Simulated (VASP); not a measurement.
**MoSeO with RPBE: from relaxation to properties**

What structure does MoSeO take at this level, and what are its properties? The steps: rough relaxation of the start cell, relaxing cell and atoms (RPBE), second relaxation and single point with fields (RPBE). The cell is invented: it takes the structure of a Materials Project entry for MoSe2 (space group 160 there), with some of its atoms replaced by other elements, volume scaled by an estimate. It may not be a known or stable phase.

Main program and level: VASP 6.6.1; RPBE; plane waves and PAW (Mo_sv, Se, O); invented cell.

**1. The structure**

Before any relaxation, the start is as follows. The structure is trigonal, space group R3m (No. 160). The conventional cell has a = 2.988 Å, b = 2.988 Å, c = 18.520 Å, α = 90.00°, β = 90.00°, γ = 120.00°. Nearest to Mo lie 3 Se at 2.28 Å and 3 O at 2.28 Å. Nearest to Se lie 3 Mo at 2.28 Å. O has 3 Mo at 2.28 Å nearest. It derives from MoSe2. it takes the structure of a Materials Project entry for MoSe2 (space group 160 there), with some of its atoms replaced by other elements, volume scaled by an estimate. Farther neighbours and most contacts between anions are not listed.

**2. Rough relaxation of the start cell**

The start is only an estimate, so a cheap relaxation brings it near a minimum before any careful run. RPBE by itself binds more weakly than PBE and expands cells.

INCAR

```
SYSTEM = MoSeO
PREC = Normal
ENCUT = 520
EDIFF = 1E-05
NELM = 60
ISMEAR = -1
SIGMA = 0.05
LREAL = .FALSE.
ALGO = Fast
GGA = RP
NBANDS = 19
LORBIT = 11
LWAVE = .FALSE.
LCHARG = .FALSE.
IBRION = 2
NSW = 40
ISIF = 3
EDIFFG = -0.04
```

POSCAR

```
MoSeO
1.0
    1.4939700000      0.8625440000      6.1734280000
   -1.4939700000      0.8625440000      6.1734280000
    0.0000000000     -1.7250880000      6.1734280000
Mo Se O
1 1 1
Direct
    0.6667599600      0.6667599600      0.6667599600
    0.2530624500      0.2530624500      0.2530624500
    0.4138445900      0.4138445900      0.4138445900
```

KPOINTS

```
Automatic mesh
0
Gamma
6 6 6
0 0 0
```

PAW data sets: Mo_sv, Se and O (PBE family, release 64).

The run is started by

```sh
$ mpirun -np 1 vasp_std
```

What it wrote:

```text
[banner, memory and clock lines left out]
running    1 mpi-ranks, on    1 nodes
 distrk:  each k-point on    1 cores,    1 groups
 distr:  one band on    1 cores,    1 groups

 POSCAR found type information on POSCAR MoSeO
 POSCAR found :  3 types and       3 ions
|                                                                             |
|               ----> ADVICE to this user running VASP <----                  |
|                                                                             |
|     You enforced a specific xc type in the INCAR file but a different       |
|     [... a line on the potential file left out ...]
|     I HOPE YOU KNOW WHAT YOU ARE DOING!                                     |
|                                                                             |

 LDA part: xc-table for (Slater+PW92), standard interpolation
 POSCAR, INCAR and KPOINTS ok, starting setup
 FFT: planning ... GRIDC
 FFT: planning ... GRID_SOFT
 FFT: planning ... GRID
 WAVECAR not read
 entering main loop
       N       E                     dE             d eps       ncg     rms          rms(c)
DAV:   1     0.216625801520E+03    0.21663E+03   -0.15682E+04  1240   0.132E+03
DAV:   2    -0.142057042437E+02   -0.23083E+03   -0.22624E+03  1503   0.362E+02
DAV:   3    -0.222317522161E+02   -0.80260E+01   -0.79595E+01  1401   0.661E+01
DAV:   4    -0.222987908983E+02   -0.67039E-01   -0.67009E-01  1407   0.649E+00
DAV:   5    -0.222993257221E+02   -0.53482E-03   -0.53480E-03  1404   0.577E-01    0.269E+01
RMM:   6    -0.213682947402E+02    0.93103E+00   -0.89827E+00  1217   0.186E+01    0.127E+01
RMM:   7    -0.201319492914E+02    0.12363E+01   -0.32662E+00  1216   0.115E+01    0.919E+00
RMM:   8    -0.195880819520E+02    0.54387E+00   -0.40681E-01  1216   0.484E+00    0.128E+00
RMM:   9    -0.195849724759E+02    0.31095E-02   -0.70716E-02  1218   0.159E+00    0.847E-01
RMM:  10    -0.195840984745E+02    0.87400E-03   -0.17942E-02  1216   0.104E+00    0.392E-01
RMM:  11    -0.195824156357E+02    0.16828E-02   -0.17603E-03  1218   0.333E-01    0.885E-02
RMM:  12    -0.195824438296E+02   -0.28194E-04   -0.76518E-04  1217   0.191E-01    0.169E-02
RMM:  13    -0.195824619087E+02   -0.18079E-04   -0.12437E-04  1107   0.693E-02    0.318E-02
RMM:  14    -0.195824576264E+02    0.42823E-05   -0.22695E-05   895   0.371E-02
   1 F= -.19582458E+02 E0= -.19582457E+02  d E =-.195825E+02
 curvature:   0.00 expect dE= 0.000E+00 dE for cont linesearch  0.000E+00
 trial: gam= 0.00000 g(F)=  0.107E+02 g(S)=  0.241E+01 ort = 0.000E+00 (trialstep = 0.100E+01)
 search vector abs. value=  0.131E+02
 bond charge predicted
       N       E                     dE             d eps       ncg     rms          rms(c)
DAV:   1    -0.569916169102E+01    0.13883E+02   -0.21374E+03  1294   0.404E+02    0.323E+01
RMM:   2    -0.213262198296E+02   -0.15627E+02   -0.25611E+02  1276   0.112E+02    0.175E+01
RMM:   3    -0.202406745609E+02    0.10855E+01   -0.30482E+01  1262   0.358E+01    0.130E+01
RMM:   4    -0.189943121894E+02    0.12464E+01   -0.53745E+00  1238   0.169E+01    0.111E+01
RMM:   5    -0.185166245812E+02    0.47769E+00   -0.25887E+00  1234   0.108E+01    0.398E+00
RMM:   6    -0.184588284559E+02    0.57796E-01   -0.73087E-01  1272   0.589E+00    0.221E+00
RMM:   7    -0.184692157161E+02   -0.10387E-01   -0.78570E-02  1248   0.191E+00    0.102E+00
RMM:   8    -0.184812718726E+02   -0.12056E-01   -0.24243E-02  1234   0.132E+00    0.435E-01
RMM:   9    -0.184796986815E+02    0.15732E-02   -0.63660E-03  1258   0.550E-01    0.270E-01
RMM:  10    -0.184789861767E+02    0.71250E-03   -0.19321E-03  1252   0.305E-01    0.926E-02
RMM:  11    -0.184789431567E+02    0.43020E-04   -0.29082E-04  1242   0.128E-01    0.359E-02
RMM:  12    -0.184789310049E+02    0.12152E-04   -0.67576E-05  1103   0.617E-02    0.915E-03
RMM:  13    -0.184789321253E+02   -0.11204E-05   -0.12769E-05   845   0.260E-02
   2 F= -.18478932E+02 E0= -.18468176E+02  d E =0.110353E+01
[... from here on, the cycles between the ionic steps are left out ...]
   3 F= -.19604247E+02 E0= -.19598912E+02  d E =-.217893E-01
   4 F= -.20594812E+02 E0= -.20592932E+02  d E =-.101235E+01
   5 F= -.21357527E+02 E0= -.21357527E+02  d E =-.177507E+01
   6 F= -.21357888E+02 E0= -.21357888E+02  d E =-.177543E+01
   7 F= -.21392823E+02 E0= -.21392647E+02  d E =-.349355E-01
   8 F= -.21521378E+02 E0= -.21521375E+02  d E =-.163490E+00
   9 F= -.21521483E+02 E0= -.21521479E+02  d E =-.163595E+00
  10 F= -.21529127E+02 E0= -.21529117E+02  d E =-.764405E-02
  11 F= -.21529165E+02 E0= -.21529155E+02  d E =-.768236E-02
  12 F= -.21529106E+02 E0= -.21529094E+02  d E =-.762290E-02
  13 F= -.21529163E+02 E0= -.21529152E+02  d E =-.767980E-02
  14 F= -.21531047E+02 E0= -.21531035E+02  d E =-.188469E-02
  15 F= -.21535113E+02 E0= -.21535096E+02  d E =-.595032E-02
  16 F= -.21535895E+02 E0= -.21535858E+02  d E =-.673223E-02
  17 F= -.21536707E+02 E0= -.21536679E+02  d E =-.754479E-02
  18 F= -.21537357E+02 E0= -.21537330E+02  d E =-.649497E-03
  19 F= -.21539192E+02 E0= -.21539167E+02  d E =-.248462E-02
  20 F= -.21542392E+02 E0= -.21542370E+02  d E =-.568462E-02
  21 F= -.21547015E+02 E0= -.21546998E+02  d E =-.103080E-01
  22 F= -.21549900E+02 E0= -.21549889E+02  d E =-.131929E-01
  23 F= -.21549953E+02 E0= -.21549940E+02  d E =-.132455E-01
  24 F= -.21551473E+02 E0= -.21551463E+02  d E =-.152040E-02
  25 F= -.21551884E+02 E0= -.21551876E+02  d E =-.193083E-02
  26 F= -.21551908E+02 E0= -.21551900E+02  d E =-.195483E-02
  27 F= -.21551825E+02 E0= -.21551817E+02  d E =-.187233E-02
  28 F= -.21551906E+02 E0= -.21551898E+02  d E =-.195330E-02
  29 F= -.21551913E+02 E0= -.21551905E+02  d E =-.195986E-02
  30 F= -.21551913E+02 E0= -.21551905E+02  d E =-.195990E-02
 curvature:  -1.70 expect dE=-0.191E-02 dE for cont linesearch -0.166E-04
 ZBRENT: accuracy reached
 trial: gam= 0.29346 g(F)=  0.574E-03 g(S)=  0.551E-03 ort = 0.645E-03 (trialstep = 0.363E+00)
 search vector abs. value=  0.517E-02
 bond charge predicted
       N       E                     dE             d eps       ncg     rms          rms(c)
DAV:   1    -0.215547340469E+02   -0.28163E-02   -0.12910E-01  1222   0.305E+00    0.305E-01
RMM:   2    -0.215529504015E+02    0.17836E-02   -0.57142E-03  1235   0.585E-01    0.205E-01
RMM:   3    -0.215522893195E+02    0.66108E-03   -0.92547E-04  1216   0.234E-01    0.738E-02
RMM:   4    -0.215521121149E+02    0.17720E-03   -0.48961E-04  1216   0.161E-01    0.296E-02
RMM:   5    -0.215521101972E+02    0.19177E-05   -0.75860E-05  1176   0.690E-02
  31 F= -.21552110E+02 E0= -.21552103E+02  d E =-.197522E-03
 trial-energy change:   -0.000198  1 .order   -0.000319   -0.000477   -0.000161
 step:   0.5474(harm=  0.5474)  dis= 0.00258  next Energy=   -21.552272 (dE=-0.360E-03)
 reached required accuracy - stopping structural energy minimisation
```

It took 10 min on 1 MPI rank of AMD EPYC 7R43, shared host; peak memory 0.2 GiB.

The logs omit lines about the potential files and the build; timing stands in the text.

OUTCAR, selected parts (step 2):

```text
ion  position               nearest neighbor table
   1  0.667  0.667  0.667-   2 2.28   2 2.28   2 2.28   3 2.28   3 2.28   3 2.28
   2  0.253  0.253  0.253-   1 2.28   1 2.28   1 2.28
   3  0.414  0.414  0.414-   1 2.28   1 2.28   1 2.28

  LATTYP: Found a trigonal (rhomboedric) cell.
 ALAT       =     6.4099252557
 COS(alpha) =     0.8913554785

 Subroutine GETGRP returns: Found  6 space group operations
 (whereof  6 operations were pure point group operations)

The static configuration has the point symmetry C_3v.

 Found     32 irreducible k-points:

   k-points           NKPTS =     32   k-points in BZ     NKDIM =     32   number of bands    NBANDS=     19

   dimension x,y,z NGX =    36 NGY =   36 NGZ =   36
   dimension x,y,z NGXF=    72 NGYF=   72 NGZF=   72

   ENCUT  =  520.0 eV  38.22 Ry    6.18 a.u.  11.92 11.92 11.92*2*pi/ulx,y,z

   NELECT =      26.0000    total number of electrons

 k-points in reciprocal lattice and weights: Automatic mesh
   0.00000000  0.00000000  0.00000000       0.005
   0.16666667 -0.00000000 -0.00000000       0.028
   0.33333333 -0.00000000  0.00000000       0.028
   0.50000000 -0.00000000  0.00000000       0.014
   0.16666667  0.16666667 -0.00000000       0.028
   0.33333333  0.16666667  0.00000000       0.056
   0.50000000  0.16666667 -0.00000000       0.056
  -0.33333333  0.16666667  0.00000000       0.056
  -0.16666667  0.16666667  0.00000000       0.028
[...]
-0.33333333  0.50000000  0.33333333       0.028
   0.50000000  0.50000000  0.50000000       0.005

 average (electrostatic) potential at core
       1 -77.4440       2 -53.8336       3 -70.8351

 E-fermi :   5.7359

 k-point     1 :       0.0000    0.0000    0.0000
  band No.  band energies     occupation
    ...
      9       0.4576      2.00000
     10       2.1706      2.00000
     11       3.6569      2.00000
     12       3.6569      2.00000
     13       5.1329      1.99999
     14       7.2410      0.00000
     15       7.2410      0.00000
     16       8.2328      0.00000
     17       8.2328      0.00000
     18       9.3479      0.00000
    ...

 k-point     2 :       0.1667   -0.0000   -0.0000
  band No.  band energies     occupation
    ...
      9       0.6190      2.00000
     10       2.0841      2.00000
     11       2.8956      2.00000
     12       3.4061      2.00000
     13       4.7465      2.00000
     14       6.8719      0.00000
     15       7.3044      0.00000
     16       7.4743      0.00000
     17       8.2931      0.00000
     18      10.3243      0.00000
    ...

 k-point     3 :       0.3333   -0.0000    0.0000
  band No.  band energies     occupation
    ...
      9       0.6786      2.00000
     10       0.7026      2.00000
     11       2.5413      2.00000
     12       3.4179      2.00000
     13       4.0119      2.00000
     14       6.6177      0.00000
     15       7.0885      0.00000
     16       7.9963      0.00000
     17       8.7802      0.00000
     18      11.8394      0.00000
    ...

  Total        0.0494072      0.0494072      0.0639327      0.0000000      0.0000000      0.0000000
  in kB        1.4457507      1.4457508      1.8707961      0.0000000      0.0000000      0.0000000
  external PRESSURE =       1.5874325 kB  Pullay stress =       0.0000000 kB

  energy-cutoff  :      520.00
  volume of cell :       54.75
      direct lattice vectors                 reciprocal lattice vectors
     1.541806379  0.890162348  6.649010957     0.324294935  0.187231764  0.050132769
    -1.541806379  0.890162348  6.649010957    -0.324294935  0.187231764  0.050132769
    -0.000000000 -1.780324696  6.649010957     0.000000000 -0.374463528  0.050132769

 POSITION                                       TOTAL-FORCE (eV/Angst)
 -----------------------------------------------------------------------------------
     -0.00000      0.00000     13.51282        -0.000000      0.000000      0.024611
     -0.00000      0.00000      5.08966         0.000000     -0.000000     -0.007554
     -0.00000      0.00000      8.00022         0.000000     -0.000000     -0.017058
 -----------------------------------------------------------------------------------
    total drift:                               -0.000000      0.000001     -0.018798

  FREE ENERGIE OF THE ION-ELECTRON SYSTEM (eV)
  ---------------------------------------------------
  free  energy   TOTEN  =       -21.5521101972 eV

  energy  without entropy=      -21.5520955298  energy(sigma->0) =      -21.55210286

 reached required accuracy - stopping structural energy minimisation

 total charge
# of ion       s       p       d       tot
------------------------------------------
    1        2.270   6.207   3.827  12.304
    2        1.490   2.331   0.074   3.895
    3        1.586   3.376   0.000   4.962
--------------------------------------------------
tot          5.345  11.914   3.901  21.161

[... 3 further parts left out ...]
```

The gap is read on the k-mesh alone, so it is an upper bound where the band edges lie off the mesh. The bonds form layers, held to each other by dispersion, which RPBE lacks, so the spacing between them is unreliable. This relaxation is a rough one on cheap settings, only to bring the start near its minimum. The PAW data sets were made with PBE, which is usual practice but a small mismatch for other functionals. After so large a change of volume the plane waves of the start cell no longer fit, so the final stress carries a basis-set error. The run keeps the 6 symmetry operations of its start, so it cannot find a distortion of lower symmetry.

Step by step (22 of 31):

| step | energy less that of the first step (eV) | largest force (eV/Å) | pressure (GPa) | volume (Å³) |
| --- | --- | --- | --- | --- |
| 1 | 0.0000 | 11.9650 | 23.48 | 47.73 |
| 2 | 1.1035 | 2.6759 | -16.76 | 65.70 |
| 4 | -1.0124 | 3.4729 | -16.20 | 57.00 |
| 5 | -1.7751 | 2.1050 | -7.63 | 52.23 |
| 7 | -1.8104 | 1.9159 | 10.41 | 47.91 |
| 8 | -1.9389 | 0.2876 | 1.00 | 49.79 |
| 10 | -1.9467 | 0.1201 | 0.13 | 50.37 |
| 11 | -1.9467 | 0.1200 | 0.13 | 50.40 |
| 12 | -1.9466 | 0.1156 | 0.02 | 50.48 |
| 14 | -1.9486 | 0.0867 | 0.20 | 50.58 |
| 15 | -1.9527 | 0.1725 | 0.52 | 51.04 |
| 17 | -1.9542 | 0.3680 | 0.87 | 51.63 |
| 18 | -1.9549 | 0.3608 | 0.85 | 51.70 |
| 20 | -1.9599 | 0.2892 | 0.42 | 52.35 |
| 21 | -1.9646 | 0.1932 | -0.20 | 53.20 |
| 22 | -1.9674 | 0.0872 | -1.18 | 54.93 |
| 24 | -1.9690 | 0.0357 | -0.40 | 54.63 |
| 25 | -1.9694 | 0.0945 | 0.23 | 54.68 |
| 27 | -1.9694 | 0.0565 | -0.13 | 54.65 |
| 28 | -1.9694 | 0.0732 | 0.09 | 54.66 |
| 30 | -1.9695 | 0.0851 | 0.21 | 54.67 |
| 31 | -1.9697 | 0.0246 | 0.16 | 54.75 |

| conventional cell, symmetrised | before | after | change |
| --- | --- | --- | --- |
| a (Å) | 2.988 | 3.084 | +3.2 % |
| b (Å) | 2.988 | 3.084 | +3.2 % |
| c (Å) | 18.520 | 19.947 | +7.7 % |
| volume (Å³/atom) | 15.91 | 18.25 | +14.7 % |

The atoms that moved most (Å, as changes of fractional coordinates times the final cell):

| atom | dx | dy | dz | length |
| --- | --- | --- | --- | --- |
| O3 | 0.000 | 0.000 | -0.255 | 0.255 |
| Mo1 | 0.000 | 0.000 | 0.213 | 0.213 |
| Se2 | 0.000 | 0.000 | 0.042 | 0.042 |

Final coordinates:

```xyz
3
Lattice="1.5418 0.8902 6.6490 -1.5418 0.8902 6.6490 0.0000 -1.7803 6.6490" Properties=species:S:1:pos:R:3 pbc="T T T"
Mo    0.0000    0.0000   13.5128
Se    0.0000    0.0000    5.0897
O     0.0000    0.0000    8.0002
```

Numbers from this step:

| Property | Result |
| --- | --- |
| electrons | 26 |
| bands | 19 |
| irreducible k-points | 32 |
| symmetry operations | 6 |
| free energy (TOTEN) | -21.55 eV |
| Fermi energy | 5.736 eV |
| pressure | 0.1587 GPa |
| metallic | no |
| valence top at k | 0.5, 0.5, 0.5 |
| conduction bottom at k | -0.3333, 0.3333, 0 |
| least direct gap at k | 0.5, 0.5, 0.5 |
| SCF cycles over all ionic steps | 215 |
| gap on the k-mesh | 0.7879 eV |
| least direct gap on the k-mesh | 1.848 eV |

It ends with a largest force of 0.025 eV/Å and a pressure of 0.16 GPa.

(Continued in part 2 of 3.)

[Lines on the potential files, build, host, timing and source positions are cut from VASP's logs without a mark.]

[Logs are printed without paths, hosts, clocks, repeated set-up lines and the standing remarks that a program may print on its own settings, such as how far it seeks lower states.]

[Hosts, paths, dates, database ids (printed as entryN), source tags and the programs' standing remarks are cut or masked in the printed files.]

[A measured line is paired with the nearest computed mode of its activity, which favours agreement.]

[In band tables of VASP the shares of atoms and orbitals are scaled to a sum of 1 inside the atoms' spheres.]
